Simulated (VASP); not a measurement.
Collinear spin orders of Co (space group P6_3/mmc), each at the geometry relaxed in the ferromagnetic state (one order's cell is shown).

Here is the system:

```yaml
crystal:
  lattice:
    - [2.48996, 0.00000, 0.00000]
    - [-1.24498, 2.15637, 0.00000]
    - [0.00000, 0.00000, 4.02314]
  atoms:
    - { symbol: Co, position: [0.33333, 0.66667, 0.25000] }
    - { symbol: Co, position: [0.66667, 0.33333, 0.75000] }
```

The numbers are results of PBE GGA, VASP's PBE PAW potentials (set 64) (plane waves; VASP), not measurements. Numerical set-up: 400 eV cut-off, 18×18×10 Γ-centred mesh, Gaussian smearing of 0.050 eV, potentials Co.

The cells have different k-meshes, which leaves a few meV/atom of noise. The run has a spin-polarised start.

### Question
Which of these orders lies lowest, and by how much: ferromagnetic; moments of sites 2 reversed; moments alternating along a3 (doubled cell); moments alternating along a1 (doubled cell)?

### Answer
The order «ferromagnetic» lies lowest, by 123.4 meV/atom.
```json
[
 {"order": "ferromagnetic", "energy over the lowest (meV/atom)": "0.0", "largest site moment (μB)": "1.61"},
 {"order": "moments of sites 2 reversed", "energy over the lowest (meV/atom)": "229.0", "largest site moment (μB)": "0.93"},
 {"order": "moments alternating along a3 (doubled cell)", "energy over the lowest (meV/atom)": "123.4", "largest site moment (μB)": "1.47"},
 {"order": "moments alternating along a1 (doubled cell)", "energy over the lowest (meV/atom)": "199.3", "largest site moment (μB)": "1.14"}
]
```

The structure comes from a computed database's Co entry (P6_3/mmc); how it stands against other phases isn't given here. It was relaxed first.
